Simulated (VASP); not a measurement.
Set up this calculation in VASP 6.6.1, as the native input.

- Task: single point
- Functional: r2SCAN
- Potentials or basis: VASP PAW PBE potentials, release 64 (Cu, Mg, C, O)
- Cutoff: 520 eV
- k mesh: 6 × 6 × 6
- Occupations: fermi-dirac, width 0.1 eV
- Spin: no spin polarisation
- Dipole correction: no
- Further INCAR settings: ALGO = Normal; EDIFF = 1e-07; NBANDS = 40

MgCuC2O6:

```
CELL_PARAMETERS angstrom
2.27352 3.93786 0.00000
-2.27352 3.93786 0.00000
0.00000 -2.62524 4.96270
ATOMIC_POSITIONS crystal
Cu 0.00000 0.00000 0.00000
Mg 0.50000 0.50000 0.50000
C 0.24350 0.24350 0.73050
C 0.75650 0.75650 0.26950
O 0.76180 0.76620 0.83670
O 0.30870 0.76180 0.83670
O 0.76620 0.30870 0.83670
O 0.23820 0.23380 0.16330
O 0.69130 0.23820 0.16330
O 0.23380 0.69130 0.16330
```

The cell was built by a generator and needn't be a form met in nature.

The input as run:

POSCAR

```
MgCuC2O6
1.0
    2.2735232900      3.9378555400      0.0000000000
   -2.2735232900      3.9378555400      0.0000000000
    0.0000000000     -2.6252370300      4.9626969100
Cu Mg C O
1 1 2 6
Direct
    0.0000000000      0.0000000000      0.0000000000
    0.5000000000      0.5000000000      0.5000000000
    0.2435000000      0.2435000000      0.7305000000
    0.7565000000      0.7565000000      0.2695000000
    0.7618000000      0.7662000000      0.8367000000
    0.3087000000      0.7618000000      0.8367000000
    0.7662000000      0.3087000000      0.8367000000
    0.2382000000      0.2338000000      0.1633000000
    0.6913000000      0.2382000000      0.1633000000
    0.2338000000      0.6913000000      0.1633000000
```

INCAR.step1

```
SYSTEM = MgCuC2O6
ALGO = Normal ; EDIFF = 1E-4
ENCUT = 520 ; GGA = PE
ISMEAR = -1 ; LASPH = .True.
LCHARG = .False. ; LREAL = .False.
LWAVE = .True. ; NBANDS = 40
NELM = 100 ; PREC = Accurate
SIGMA = 0.1
```

INCAR.step2

```
SYSTEM = MgCuC2O6
ALGO = Normal ; EDIFF = 1E-7
ENCUT = 520 ; ISIF = 2
ISMEAR = -1 ; ISTART = 1
LASPH = .True. ; LCHARG = .False.
LMIXTAU = .True. ; LREAL = .False.
LWAVE = .False. ; METAGGA = R2SCAN
NBANDS = 40 ; NELM = 100
PREC = Accurate ; SIGMA = 0.1
```

KPOINTS

```
k-points
0
Gamma
  6 6 6
  0 0 0
```

Potentials or basis: VASP PAW PBE potentials, release 64 (Cu, Mg, C, O).

Launch:

```sh
$ cat potpaw_PBE.64/Cu/POTCAR potpaw_PBE.64/Mg/POTCAR potpaw_PBE.64/C/POTCAR potpaw_PBE.64/O/POTCAR > POTCAR
$ cp INCAR.step1 INCAR
$ mpirun -np 1 vasp_std > vasp.out
$ cp INCAR.step2 INCAR
$ mpirun -np 1 vasp_std > vasp.out
```

It gave:

```json
{
 "Pressure": "44.5 GPa",
 "Largest force": "5.098 eV/Å",
 "Band gap on the k mesh": "none (metal or under the smearing width)"
}
```

Caveat: the pressure on the cell as given is tens of GPa; the PAW data sets were made with another functional, which shifts forces and pressure a little; an odd number of electrons without spin polarisation forces a metal; a magnetic or distorted state may lie lower; the run has no spin polarisation; semilocal functionals often make such compounds metallic where correlation or magnetic order opens a gap, which also shifts bond lengths.

Wall time 9.1 min on 1 thread of Intel(R) Xeon(R) Platinum 8488C (Sapphire Rapids), on a shared host, peak memory 0.32 GiB.
